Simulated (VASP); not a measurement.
Method: PBE GGA, VASP's PBE PAW potentials (set 64) (plane waves; VASP).

Input for VASP

KPOINTS:
```
Automatic
0
Gamma
  14 14 14
```

POSCAR:
```
NbN
1.0
  0.0000000000   2.2755036270   2.2755036270
  2.2092268224   0.0000000000   2.2755036270
  2.2092268224   2.2755036270   0.0000000000
Nb N
1 1
Cart
  0.0000000000   0.0000000000   0.0000000000
  2.2092268224   2.2755036270   2.2755036270
```

### INCAR
```
SYSTEM = NbN
PREC = Accurate
ENCUT = 600
EDIFF = 1E-7
NELM = 100
ALGO = Normal
LREAL = .FALSE.
LASPH = .TRUE.
ISMEAR = 1
SIGMA = 0.1
GGA = PE
LMAXMIX = 4
LWAVE = .FALSE.
LCHARG = .FALSE.
ISIF = 2
IBRION = 2
NSW = 30
EDIFFG = -0.01
```

POTCAR, in this order: Nb_sv N (PBE.64 set). Program: vasp_std.

The run wrote:

**OUTCAR**
```
 ion  position               nearest neighbor table
   1  0.000  0.000  0.000-   2 2.21   2 2.21   2 2.28   2 2.28   2 2.28   2 2.28
   2  0.500  0.500  0.500-   1 2.21   1 2.21   1 2.28   1 2.28   1 2.28   1 2.28
  LATTYP: Found a body centered tetragonal cell.
 ALAT       =     3.2180480905
 C/A-ratio  =     1.3730228761
 Subroutine PRICEL returns:
 Original cell was already a primitive cell.
 Subroutine GETGRP returns: Found 16 space group operations
The static configuration has the point symmetry D_4h.
The dynamic configuration has the point symmetry D_4h.
 Subroutine INISYM returns: Found 16 space group operations
 Subroutine IBZKPT returns following result:
 Found    244 irreducible k-points:

 Following reciprocal coordinates:
            Coordinates               Weight
  0.000000  0.000000  0.000000      1.000000
  0.071429  0.000000  0.000000      8.000000
  0.142857  0.000000  0.000000      8.000000
  0.214286 -0.000000 -0.000000      8.000000
  0.285714  0.000000  0.000000      8.000000
  0.357143 -0.000000 -0.000000      8.000000
  0.428571 -0.000000 -0.000000      8.000000
  0.500000  0.000000  0.000000      4.000000
...
```

OSZICAR:
```
       N       E                     dE             d eps       ncg     rms          rms(c)
DAV:   1     0.186116787003E+03    0.18612E+03   -0.11285E+04  6344   0.162E+03
DAV:   2    -0.118239508303E+02   -0.19794E+03   -0.19102E+03  7218   0.527E+02
DAV:   3    -0.232303418094E+02   -0.11406E+02   -0.11002E+02  9038   0.109E+02
DAV:   4    -0.239227588676E+02   -0.69242E+00   -0.69021E+00  9530   0.267E+01
DAV:   5    -0.239498670772E+02   -0.27108E-01   -0.26853E-01  9378   0.409E+00    0.120E+01
DAV:   6    -0.206809508692E+02    0.32689E+01   -0.17032E+01 10507   0.390E+01    0.462E+00
DAV:   7    -0.204749511089E+02    0.20600E+00   -0.10965E+00  9641   0.114E+01    0.249E+00
DAV:   8    -0.204575099879E+02    0.17441E-01   -0.21590E-01  8678   0.530E+00    0.826E-01
DAV:   9    -0.204532401104E+02    0.42699E-02   -0.39112E-02  8904   0.232E+00    0.457E-01
DAV:  10    -0.204531974808E+02    0.42630E-04   -0.20873E-03  9519   0.611E-01    0.145E-01
DAV:  11    -0.204530905154E+02    0.10697E-03   -0.81932E-04  8808   0.292E-01    0.406E-02
DAV:  12    -0.204530900729E+02    0.44251E-06   -0.55479E-05  8138   0.870E-02    0.792E-03
DAV:  13    -0.204530902132E+02   -0.14036E-06   -0.48624E-06 10921   0.291E-02    0.773E-03
DAV:  14    -0.204530905519E+02   -0.33864E-06   -0.41396E-07  6964   0.808E-03    0.795E-04
DAV:  15    -0.204530906466E+02   -0.94693E-07   -0.33331E-08  4052   0.331E-03
   1 F= -.20453091E+02 E0= -.20453188E+02  d E =-.204531E+02
```

**OUTCAR**
```
------------------------ aborting loop because EDIFF is reached ----------------------------------------
  FORCE on cell =-STRESS in cart. coord.  units (eV):
  Direction    XX          YY          ZZ          XY          YZ          ZX
  --------------------------------------------------------------------------------------
  Total       -1.1233742     -2.7660117     -2.7660117      0.0000000      0.0000000      0.0000000
  in kB      -78.6700927   -193.7042843   -193.7042843      0.0000000      0.0000000      0.0000000
  external PRESSURE =    -155.3595538 kB  Pullay stress =       0.0000000 kB
  volume of cell :       22.88
      direct lattice vectors                 reciprocal lattice vectors
     0.000000000  2.275503627  2.275503627    -0.226323524  0.219731577  0.219731577
     2.209226822  0.000000000  2.275503627     0.226323524 -0.219731577  0.219731577
     2.209226822  2.275503627  0.000000000     0.226323524  0.219731577 -0.219731577
  FREE ENERGIE OF THE ION-ELECTRON SYSTEM (eV)
  ---------------------------------------------------
  free  energy   TOTEN  =       -20.4530906466 eV

  energy  without entropy=      -20.4533836304  energy(sigma->0) =      -20.45318831

 reached required accuracy - stopping structural energy minimisation
```
(Selected blocks of OUTCAR.)

The compound is NbN in the rock salt structure, the cubic δ form, which competes with hexagonal ones. This cell was strained or had an atom moved on purpose. VASP warned that the highest band is occupied, so more bands are needed.
